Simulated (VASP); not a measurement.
Level of theory: r2SCAN meta-GGA with spin-orbit coupling, VASP's PBE PAW potentials (set 64) (plane waves; VASP).

VASP ran on this input.

INCAR:
```
SIGMA = 0.05   # width (eV)
ENCUT = 400   # plane-wave cut-off (eV)
EDIFF = 1E-6
PREC = Accurate
LASPH = .TRUE.
LCHARG = .FALSE.
LMAXMIX = 4   # l cut-off of mixed one-centre charges
GGA_COMPAT = .FALSE.
LWAVE = .FALSE.
LREAL = .FALSE.
LMIXTAU = .TRUE.
METAGGA = R2SCAN
ALGO = Normal
ISMEAR = 0   # Gaussian
MAGMOM = 0 0 0 0 0 0
NELM = 100
SYSTEM = SrTe
LSORBIT = .TRUE.
```

### KPOINTS
```
Automatic mesh
0
gamma
  6 6 6
```

### POSCAR
```
SrTe
1
    0.0000000000     3.3552726752     3.3552726752
    3.3552726752     0.0000000000     3.3552726752
    3.3552726752     3.3552726752     0.0000000000
Sr Te
1 1
Direct
  0.0000000000   0.0000000000   0.0000000000
  0.5000000000   0.5000000000   0.5000000000
```

**KPOINTS_OPT**
```
k-points along high-symmetry lines
8
Line-mode
Reciprocal
  0.000000   0.000000   0.000000 ! GAMMA
  0.500000   0.000000   0.500000 ! X

  0.500000   0.000000   0.500000 ! X
  0.625000   0.250000   0.625000 ! U

  0.375000   0.375000   0.750000 ! K
  0.000000   0.000000   0.000000 ! GAMMA

  0.000000   0.000000   0.000000 ! GAMMA
  0.500000   0.500000   0.500000 ! L

  0.500000   0.500000   0.500000 ! L
  0.500000   0.250000   0.750000 ! W

  0.500000   0.250000   0.750000 ! W
  0.500000   0.000000   0.500000 ! X
```

POTCAR, in this order: Sr_sv Te (PBE.64 set). Program: vasp_ncl.

The resulting files:

File OUTCAR:
```
 ion  position               nearest neighbor table
   1  0.000  0.000  0.000-   2 3.36   2 3.36   2 3.36   2 3.36   2 3.36   2 3.36
   2  0.500  0.500  0.500-   1 3.36   1 3.36   1 3.36   1 3.36   1 3.36   1 3.36
  LATTYP: Found a face centered cubic cell.
 ALAT       =     6.7105453504
 Subroutine PRICEL returns:
 Original cell was already a primitive cell.
 Subroutine GETGRP returns: Found 48 space group operations
The static configuration has the point symmetry O_h .
The dynamic configuration has the point symmetry O_h .
The overall configuration has the point symmetry O_h .
 Subroutine INISYM returns: Found 48 space group operations
 Subroutine IBZKPT returns following result:
 Found     16 irreducible k-points:

 Following reciprocal coordinates:
            Coordinates               Weight
  0.000000  0.000000  0.000000      1.000000
  0.166667  0.000000  0.000000      8.000000
  0.333333  0.000000  0.000000      8.000000
  0.500000  0.000000  0.000000      4.000000
  0.166667  0.166667  0.000000      6.000000
  0.333333  0.166667  0.000000     24.000000
  0.500000  0.166667  0.000000     24.000000
 -0.333333  0.166667  0.000000     24.000000
 -0.166667  0.166667  0.000000     12.000000
  0.333333  0.333333  0.000000      6.000000
  0.500000  0.333333  0.000000     24.000000
 -0.333333  0.333333  0.000000     12.000000
  0.500000  0.500000  0.000000      3.000000
  0.500000  0.333333  0.166667     24.000000
 -0.333333  0.333333  0.166667     24.000000
 -0.333333  0.500000  0.166667     12.000000
   k-points           NKPTS =     16   k-points in BZ     NKDIM =     16   number of bands    NBANDS=     24
   number of dos      NEDOS =    301   number of ions     NIONS =      2
   total plane-waves  NPLWV =  32768
   dimension x,y,z NGX =    32 NGY =   32 NGZ =   32
   dimension x,y,z NGXF=    64 NGYF=   64 NGZF=   64
   ions per type =               1   1
   PREC   = accura    normal or accurate (medium, high low for compatibility)
   ISTART =      0    job   : 0-new  1-cont  2-samecut
   ICHARG =      2    charge: 1-file 2-atom 10-const
   ISPIN  =      1    spin polarized calculation?
   LNONCOLLINEAR =      T non collinear calculations
   LSORBIT =      T    spin-orbit coupling
   INIWAV =      1    electr: 0-lowe 1-rand  2-diag
   ENCUT  =  400.0 eV  29.40 Ry    5.42 a.u.   7.74  7.74  7.74*2*pi/ulx,y,z
   NELM   =    100;   NELMIN=  2; NELMDL= -5     # of ELM steps
   EDIFF  = 0.1E-05   stopping-criterion for ELM
   LREAL  =      F    real-space projection
   NLSPLINE    = F    spline interpolate recip. space projectors
   LMAXMIX     =    4 max onsite mixed and CHGCAR
   VOSKOWN=      0    Vosko Wilk Nusair interpolation
   EDIFFG = 0.1E-04   stopping-criterion for IOM
   NSW    =      0    number of steps for IOM
   NBLOCK =      1;   KBLOCK =      1    inner block; outer block
   IBRION =     -1    ionic relax: 0-MD 1-quasi-New 2-CG
   NFREE  =      0    steps in history (QN), initial steepest desc. (CG)
   ISIF   =      2    stress and relaxation
   ISYM   =      2    0-nonsym 1-usesym 2-fastsym
   TEIN   =    0.0    initial temperature
   TEBEG  =    0.0;   TEEND  =   0.0 temperature during run
   SMASS  =  -3.00    Nose mass-parameter (am)
   PSTRESS=    0.0 pullay stress
   NELECT =      16.0000    total number of electrons
   EFERMI =   0.00;   METHOD = LEGACY
   ISMEAR =     0;   SIGMA  =   0.05  broadening in eV -4-tet -1-fermi 0-gaus
   IALGO  =     38    algorithm
   LDIAG  =      T    sub-space diagonalisation (order eigenvalues)
   IMIX   =      4    mixing-type and parameters
     AMIX     =   0.40;   BMIX     =  1.00
     AMIX_MAG =   1.60;   BMIX_MAG =  1.00
     AMIN     =   0.10
   METAGGA = R2SCAN    functional components
   VOSKOWN =     0    Vosko Wilk Nusair interpolation
...
```

**OSZICAR**
```
       N       E                     dE             d eps       ncg     rms          rms(c)
DAV:   1     0.378761579087E+02    0.37876E+02   -0.61035E+03   768   0.964E+02
DAV:   2    -0.422187119158E+02   -0.80095E+02   -0.75576E+02   936   0.217E+02
DAV:   3    -0.484769302557E+02   -0.62582E+01   -0.61968E+01  1304   0.497E+01
DAV:   4    -0.488610769957E+02   -0.38415E+00   -0.38274E+00  1160   0.102E+01
DAV:   5    -0.488664338012E+02   -0.53568E-02   -0.53565E-02  1128   0.119E+00    0.180E+01
DAV:   6    -0.446278499868E+02    0.42386E+01   -0.19466E+00  1296   0.867E+00    0.117E+01
DAV:   7    -0.450569702414E+02   -0.42912E+00   -0.75462E-01  1032   0.830E+00    0.535E+00
DAV:   8    -0.445676048130E+02    0.48937E+00   -0.40235E-01  1008   0.595E+00    0.257E+00
DAV:   9    -0.447216906520E+02   -0.15409E+00   -0.11342E-01  1016   0.315E+00    0.709E-01
DAV:  10    -0.447022925155E+02    0.19398E-01   -0.70037E-02   832   0.270E+00    0.489E-01
DAV:  11    -0.447541594094E+02   -0.51867E-01   -0.19138E-02   896   0.144E+00    0.390E-01
DAV:  12    -0.447549610675E+02   -0.80166E-03   -0.34673E-03   952   0.502E-01    0.235E-01
DAV:  13    -0.447573831761E+02   -0.24221E-02   -0.12136E-03   944   0.311E-01    0.110E-01
DAV:  14    -0.447573746583E+02    0.85178E-05   -0.16774E-04  1032   0.955E-02    0.403E-02
DAV:  15    -0.447574020715E+02   -0.27413E-04   -0.19063E-05   960   0.437E-02    0.213E-02
DAV:  16    -0.447573979358E+02    0.41357E-05   -0.34287E-06   952   0.130E-02    0.870E-03
DAV:  17    -0.447574033151E+02   -0.53793E-05   -0.25134E-06   792   0.159E-02    0.310E-03
DAV:  18    -0.447574054080E+02   -0.20928E-05   -0.74643E-07   696   0.101E-02    0.915E-04
DAV:  19    -0.447574050213E+02    0.38671E-06   -0.14728E-07   616   0.373E-03
   1 F= -.44757405E+02 E0= -.44757405E+02  d E =-.729878E-13  mag=    -0.0000    -0.0000    -0.0000
       N       E                     dE             ncg
       N       E                     dE             ncg
       N       E                     dE             ncg
```

File OUTCAR:
```
------------------------ aborting loop because EDIFF is reached ----------------------------------------
  FORCE on cell =-STRESS in cart. coord.  units (eV):
  Direction    XX          YY          ZZ          XY          YZ          ZX
  --------------------------------------------------------------------------------------
  Total        0.0056725      0.0056725      0.0056725      0.0000000     -0.0000000      0.0000000
  in kB        0.1203007      0.1203007      0.1203007      0.0000000     -0.0000000      0.0000000
  external PRESSURE =       0.1203007 kB  Pullay stress =       0.0000000 kB
  volume of cell :       75.55
      direct lattice vectors                 reciprocal lattice vectors
     0.000000000  3.355272675  3.355272675    -0.149019185  0.149019185  0.149019185
     3.355272675  0.000000000  3.355272675     0.149019185 -0.149019185  0.149019185
     3.355272675  3.355272675  0.000000000     0.149019185  0.149019185 -0.149019185
 POSITION                                       TOTAL-FORCE (eV/Angst)
 -----------------------------------------------------------------------------------
      0.00000      0.00000      0.00000         0.000000     -0.000000      0.000000
      3.35527      3.35527      3.35527        -0.000000      0.000000     -0.000000
 -----------------------------------------------------------------------------------
    total drift:                               -0.000000     -0.000000     -0.000000
  FREE ENERGIE OF THE ION-ELECTRON SYSTEM (eV)
  ---------------------------------------------------
  free  energy   TOTEN  =       -44.7574050213 eV

  energy  without entropy=      -44.7574050213  energy(sigma->0) =      -44.75740502

 Ion:    1  E_soc:     -0.1630804

 Ion:    2  E_soc:     -0.1684583
```
(Selected blocks of OUTCAR.)

OUTCAR:
```
 val. band max:        2.7382190784   @ k =   0.0000   0.0000   0.0000

 cond. band min:       4.6199386800   @ k =   0.5000   0.5000   0.0000


 Fermi energy:         2.9727305690

 k-point     1 :       0.0000    0.0000    0.0000
  band No.  band energies     occupation
      1     -33.4742      1.00000
      2     -33.4742      1.00000
      3     -15.5928      1.00000
      4     -15.5928      1.00000
      5     -14.4758      1.00000
      6     -14.4758      1.00000
      7     -14.4758      1.00000
      8     -14.4758      1.00000
      9      -7.7228      1.00000
     10      -7.7228      1.00000
     11       1.9143      1.00000
     12       1.9143      1.00000
     13       2.7382      1.00000
     14       2.7382      1.00000
     15       2.7382      1.00000
     16       2.7382      1.00000
     17       5.9777      0.00000
     18       5.9777      0.00000
     19       6.2018      0.00000
     20       6.2018      0.00000
     21       6.2018      0.00000
     22       6.2018      0.00000
     23       6.2373      0.00000
     24       6.2373      0.00000

 k-point     2 :       0.1667    0.0000    0.0000
  band No.  band energies     occupation
      1     -33.4733      1.00000
      2     -33.4733      1.00000
      3     -15.6017      1.00000
      4     -15.6017      1.00000
      5     -14.4978      1.00000
      6     -14.4978      1.00000
      7     -14.4771      1.00000
      8     -14.4771      1.00000
      9      -7.5782      1.00000
     10      -7.5782      1.00000
     11       1.3181      1.00000
     12       1.3181      1.00000
     13       2.0525      1.00000
     14       2.0525      1.00000
     15       2.3689      1.00000
     16       2.3689      1.00000
     17       6.1373      0.00000
     18       6.1373      0.00000
     19       6.5676      0.00000
     20       6.5676      0.00000
     21       6.5800      0.00000
     22       6.5800      0.00000
     23       7.2469      0.00000
     24       7.2469      0.00000
...
```

The compound is SrTe in the rock salt structure. It was relaxed first.
